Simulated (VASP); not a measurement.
# Li3Sc5 (R-3m) in VASP: relaxation of volume and atoms at fixed shape with PBEsol

Aim: the relaxation of volume and atoms at fixed shape of Li3Sc5 with PBEsol.

Program: VASP 6.6.1. These are calculated values, not measurements. Logs are shortened: lines on timing, memory, paths and dates and some standing lists are left out, and cuts for length are marked.

## 1. The cell of the first run

The structure is trigonal, space group R-3m (No. 166). Conventional cell: a = 6.445 Å, b = 6.445 Å, c = 15.788 Å, α = 90.00°, β = 90.00°, γ = 120.00°. Li (site symmetry 2/m) has 4 Li at 3.22 Å and 8 Sc at 3.22 Å within 4.2 Å. Sc (site symmetry -3m) has 6 Li at 3.22 Å and 6 Sc at 3.22 Å within 4.2 Å. Within 4.2 Å of Sc (site symmetry 2/m) lie 4 Li at 3.22 Å and 8 Sc at 3.22 Å. Sc (site symmetry -3m) has 6 Li at 3.22 Å and 6 Sc at 3.22 Å within 4.2 Å.

## 2. Relaxation of volume and atoms at fixed shape, PBEsol

INCAR reads:

```
ALGO = Normal
EDIFF = 1E-7
EDIFFG = -0.02
ENCUT = 750
GGA = PS
GGA_COMPAT = F
IBRION = 2
ISIF = 8
ISMEAR = -1
LASPH = T
LCHARG = F
LREAL = F
LWAVE = F
NELM = 120
NELMIN = 4
NSW = 80
PREC = Accurate
SIGMA = 0.1
```

KPOINTS reads:

```
k-points
0
Gamma
  4 4 4
```

POSCAR reads:

```
Li3Sc5
1.0
    0.0000000000      4.5575000000      4.5575000000
    4.5575000000      0.0000000000      4.5575000000
    4.5575000000      4.5575000000      0.0000000000
Li Sc
3 5
Direct
    0.0000000000      0.0000000000      0.0000000000
    0.0000000000      0.5000000000      0.0000000000
    0.5000000000      0.0000000000      0.0000000000
    0.0000000000      0.0000000000      0.5000000000
    0.0000000000      0.5000000000      0.5000000000
    0.5000000000      0.0000000000      0.5000000000
    0.5000000000      0.5000000000      0.0000000000
    0.5000000000      0.5000000000      0.5000000000
```

Potentials or basis: VASP PAW PBE potentials, release 64 (Li_sv, Sc_sv).

Launch:

```sh
$ cat potpaw_PBE.64/Li_sv/POTCAR potpaw_PBE.64/Sc_sv/POTCAR > POTCAR
$ mpirun -np 1 vasp_std > vasp.out
```

OUTCAR:

```text
EDIFF = 1E-7
   EDIFFG = -0.02
   ENCUT = 750
   GGA = PS
   IBRION = 2
   ISIF = 8
   ISMEAR = -1
   LASPH = T
   LREAL = F
   NELM = 120
   NELMIN = 4
   NSW = 80
   PREC = Accurate

 ion  position               nearest neighbor table
   1  0.000  0.000  0.000-
   2  0.000  0.500  0.000-
   3  0.500  0.000  0.000-
   4  0.000  0.000  0.500-   5 3.22   6 3.22   5 3.22   8 3.22   6 3.22   8 3.22
   5  0.000  0.500  0.500-   4 3.22   8 3.22   7 3.22   4 3.22   6 3.22   6 3.22   7 3.22   8 3.22

   6  0.500  0.000  0.500-   4 3.22   8 3.22   7 3.22   5 3.22   7 3.22   8 3.22   4 3.22   5 3.22

   7  0.500  0.500  0.000-   8 3.22   5 3.22   6 3.22   8 3.22   6 3.22   5 3.22
   8  0.500  0.500  0.500-   5 3.22   6 3.22   7 3.22   7 3.22   4 3.22   6 3.22   4 3.22   5 3.22

  LATTYP: Found a face centered cubic cell.
 ALAT       =     9.1150000000

  Lattice vectors:

 A1 = (   0.0000000000,   4.5575000000,   4.5575000000)
 A2 = (   4.5575000000,   0.0000000000,   4.5575000000)
 A3 = (   4.5575000000,   4.5575000000,   0.0000000000)

Analysis of symmetry for initial positions (statically):
=====================================================================
 Subroutine PRICEL returns:
 Original cell was already a primitive cell.

 Routine SETGRP: Setting up the symmetry group for a
 face centered cubic supercell.

 Subroutine GETGRP returns: Found 12 space group operations
 (whereof  4 operations were pure point group operations)
 out of a pool of 48 trial point group operations.

The static configuration has the point symmetry C_2h.
 The point group associated with its full space group is D_3d.

Analysis of symmetry for dynamics (positions and initial velocities):
=====================================================================
 Subroutine PRICEL returns:
 Original cell was already a primitive cell.

 Routine SETGRP: Setting up the symmetry group for a
 face centered cubic supercell.

 Subroutine GETGRP returns: Found 12 space group operations
 (whereof  4 operations were pure point group operations)
 out of a pool of 48 trial point group operations.

The dynamic configuration has the point symmetry C_2h.
 The point group associated with its full space group is D_3d.

 Subroutine INISYM returns: Found 12 space group operations
 (whereof  4 operations are pure point group operations),
 and found     1 'primitive' translations

----------------------------------------------------------------------------------------

                                     Primitive cell

  volume of cell :     189.3259

  direct lattice vectors                    reciprocal lattice vectors
     0.000000000  4.557500000  4.557500000    -0.109709270  0.109709270  0.109709270
     4.557500000  0.000000000  4.557500000     0.109709270 -0.109709270  0.109709270
     4.557500000  4.557500000  0.000000000     0.109709270  0.109709270 -0.109709270

  length of vectors
     6.445278311  6.445278311  6.445278311     0.190022030  0.190022030  0.190022030

  position of ions in fractional coordinates (direct lattice)
     0.000000000  0.000000000  0.000000000
     0.000000000  0.500000000  0.000000000
     0.500000000  0.000000000  0.000000000
     0.000000000  0.000000000  0.500000000
     0.000000000  0.500000000  0.500000000
     0.500000000  0.000000000  0.500000000
     0.500000000  0.500000000  0.000000000
     0.500000000  0.500000000  0.500000000

  ion indices of the primitive-cell ions
   primitive index   ion index
                 1           1
                 2           2
                 3           3
                 4           4
                 5           5
                 6           6
                 7           7
                 8           8

----------------------------------------------------------------------------------------

 KPOINTS: k-points

Automatic generation of k-mesh.
 Grid dimensions read from file:
 generate k-points for:    4    4    4

 Generating k-lattice:

  Cartesian coordinates                     Fractional coordinates (reciprocal lattice)
    -0.027427318  0.027427318  0.027427318     0.250000000  0.000000000  0.000000000
     0.027427318 -0.027427318  0.027427318     0.000000000  0.250000000  0.000000000
     0.027427318  0.027427318 -0.027427318     0.000000000  0.000000000  0.250000000

  Length of vectors
     0.047505508  0.047505508  0.047505508

  Shift w.r.t. Gamma in fractional coordinates (k-lattice)
     0.000000000  0.000000000  0.000000000

 Subroutine IBZKPT returns following result:
 ===========================================

 Found     13 irreducible k-points:

 Following reciprocal coordinates:
            Coordinates               Weight
  0.000000  0.000000  0.000000      1.000000
  0.250000  0.000000  0.000000      6.000000
  0.000000  0.000000  0.250000      2.000000
  0.500000  0.000000  0.000000      3.000000
  0.000000  0.000000  0.500000      1.000000
  0.250000  0.250000  0.000000      6.000000
  0.500000  0.250000  0.000000     12.000000
  0.000000  0.500000  0.250000      6.000000
  0.250000  0.000000  0.500000      6.000000
 -0.250000  0.250000  0.000000      6.000000
  0.000000 -0.250000  0.250000      6.000000
  0.500000  0.500000  0.000000      3.000000
 -0.250000  0.500000  0.250000      6.000000
   k-points           NKPTS =     13   k-points in BZ     NKDIM =     13   number of bands    NBANDS=     38
   number of dos      NEDOS =    301   number of ions     NIONS =      8
   total plane-waves  NPLWV = 216000
   dimension x,y,z NGX =    60 NGY =   60 NGZ =   60
   dimension x,y,z NGXF=   120 NGYF=  120 NGZF=  120
   ions per type =               3   5
   NGX,Y,Z   is equivalent  to a cutoff of  15.48, 15.48, 15.48 a.u.
   NGXF,Y,Z  is equivalent  to a cutoff of  30.95, 30.95, 30.95 a.u.
 SYSTEM =  unknown system
   PREC   = accura    normal or accurate (medium, high low for compatibility)
   ISTART =      0    job   : 0-new  1-cont  2-samecut
   ICHARG =      2    charge: 1-file 2-atom 10-const
   ISPIN  =      1    spin polarized calculation?
   LNONCOLLINEAR =      F non collinear calculations
   LSORBIT =      F    spin-orbit coupling
   LASPH  =      T    aspherical Exc in radial PAW
   ENCUT  =  750.0 eV  55.12 Ry    7.42 a.u.  14.39 14.39 14.39*2*pi/ulx,y,z
   NELM   =    120;   NELMIN=  4; NELMDL= -5     # of ELM steps
   EDIFF  = 0.1E-06   stopping-criterion for ELM
   LREAL  =      F    real-space projection
   EDIFFG = -.2E-01   stopping-criterion for IOM
   NSW    =     80    number of steps for IOM
   IBRION =      2    ionic relax: 0-MD 1-quasi-New 2-CG
   NFREE  =      1    steps in history (QN), initial steepest desc. (CG)
   ISIF   =      8    stress and relaxation
   ISYM   =      2    0-nonsym 1-usesym 2-fastsym
   POTIM  = 0.5000    time-step for ionic-motion
   TEBEG  =    0.0;   TEEND  =   0.0 temperature during run
   PSTRESS=    0.0 pullay stress
   NELECT =      64.0000    total number of electrons
   NUPDOWN=      -1.0000    fix difference up-down
   EMIN   =  10.00;   EMAX   =-10.00  energy-range for DOS
   EFERMI =   0.00;   METHOD = LEGACY
   ISMEAR =    -1;   SIGMA  =   0.10  broadening in eV -4-tet -1-fermi 0-gaus
   EFERMI_NEDOS =   21; number of points for ismear=-14 and -15
   IALGO  =     38    algorithm
   IMIX   =      4    mixing-type and parameters
     AMIX     =   0.40;   BMIX     =  1.00
     AMIX_MAG =   1.60;   BMIX_MAG =  1.00
  volume/ion in A,a.u.               =      23.67       159.70
  Fermi-wavevector in a.u.,A,eV,Ry     =   1.140420  2.155081 17.695162  1.300558
  Thomas-Fermi vector in A             =   2.277122
   LORBIT       =      0    0 simple, 1 ext, 2 COOP (PROOUT), +10 PAW based schemes
   GGA     = PS    functional components
   LHFCALC =     F    Hartree Fock is set to
   AEXX    =    0.0000 exact exchange contribution
   IVDW    =     0    specifies the selected vdW correction
   LEPSILON=     F    determine dielectric tensor
   LRPA    =     F    only Hartree local field effects (RPA)
 conjugate gradient relaxation of ions
 non-spin polarized calculation
  energy-cutoff  :      750.00
  volume of cell :      189.33
 maximum number of plane-waves:      8904
 NGX is ok and might be reduce to    60
   NGX = 29   NGY = 29   NGZ = 29

--------------------------------------- Ionic step        1  -------------------------------------------

 number of electron      64.0000000 magnetization

 Free energy of the ion-electron system (eV)
  ---------------------------------------------------
  ext. energy  EPLUGINS =         0.00000000
  ---------------------------------------------------
  free energy    TOTEN  =       -37.30944620 eV

  energy without entropy =      -36.87077395  energy(sigma->0) =      -37.09011008

------------------------ aborting loop because EDIFF is reached ----------------------------------------

  FORCE on cell =-STRESS in cart. coord.  units (eV):
  Direction    XX          YY          ZZ          XY          YZ          ZX
  --------------------------------------------------------------------------------------
  -------------------------------------------------------------------------------------
  Total       -2.2858421     -2.2858421     -2.2858421      0.1104582     -0.1104582     -0.1104582
  in kB      -19.3440221    -19.3440221    -19.3440221      0.9347568     -0.9347568     -0.9347568
  external PRESSURE =     -19.3440221 kB  Pullay stress =       0.0000000 kB
[... 69 lines left out ...]
  energy  without entropy=      -36.9470970802  energy(sigma->0) =      -37.15875902

--------------------------------------- Ionic step        3  -------------------------------------------

 number of electron      64.0000010 magnetization

 Free energy of the ion-electron system (eV)
  ---------------------------------------------------
  ext. energy  EPLUGINS =         0.00000000
  ---------------------------------------------------
  free energy    TOTEN  =       -37.37524856 eV

  energy without entropy =      -36.95715876  energy(sigma->0) =      -37.16620366

 E-fermi :   2.7123     XC(G=0):  -9.1401

 val. band max:        2.6924184215   @ k =   0.0000   0.0000   0.2500
 cond. band min:       2.7135614480   @ k =   0.2500   0.0000   0.5000
 fundamental gap:      0.0211430265
 Fermi energy:         2.7123143542

 k-point     1 :       0.0000    0.0000    0.0000
  band No.  band energies     occupation
      1     -46.8273      2.00000
      2     -46.7374      2.00000
      3     -46.5321      2.00000
      4     -46.4928      2.00000
      5     -46.4928      2.00000
      6     -42.2786      2.00000
[... 557 lines left out ...]
  FREE ENERGIE OF THE ION-ELECTRON SYSTEM (eV)
  ---------------------------------------------------
  free  energy   TOTEN  =       -37.3752485567 eV

  energy  without entropy=      -36.9571587592  energy(sigma->0) =      -37.16620366

 reached required accuracy - stopping structural energy minimisation
```

Run time: 12 min. Hardware: 1 thread of Intel Xeon Platinum 8488C (Sapphire Rapids), shared host; peak memory 0.58 GiB.

What came out:

```yaml
Free_energy: -37.3752 eV
Relaxed_volume: 22.37 Å³/atom
Relaxed_cell: a = 6.325 Å, b = 6.325 Å, c = 6.325 Å, α = 60.00°, β = 60.00°, γ = 60.00°
Space_group_after_relaxing_to_0.1_Å: R-3m (No. 166)
Energy_gained_by_relaxing: 8.2 meV/atom
Ionic_steps: 3
Pressure_after_relaxing: 0.0 GPa
Band_gap_on_the_k_mesh: zero (bands 32 and 33 overlap by 0.19 eV)
```

Step by step:
```
step  energy change (eV)  largest force (eV/Å)  pressure (GPa)  volume (Å³)
   1              0.0000                0.0000           -1.93       189.33
   2             -0.0610                0.0000           -0.56       181.60
   3             -0.0658                0.0000           -0.02       178.92
```

Final structure:
```xyz
8
Lattice="0.0000 4.4724 4.4724 4.4724 0.0000 4.4724 4.4724 4.4724 0.0000" Properties=species:S:1:pos:R:3 pbc="T T T"
Li    0.0000    0.0000    0.0000
Li    2.2362    0.0000    2.2362
Li    0.0000    2.2362    2.2362
Sc    2.2362    2.2362    0.0000
Sc    4.4724    2.2362    2.2362
Sc    2.2362    4.4724    2.2362
Sc    2.2362    2.2362    4.4724
Sc    4.4724    4.4724    4.4724
```

Caveat: the PAW data sets were made with another functional, which shifts forces and pressure a little.

The gap in the log of VASP goes by the Fermi energy; the results here count the filled bands.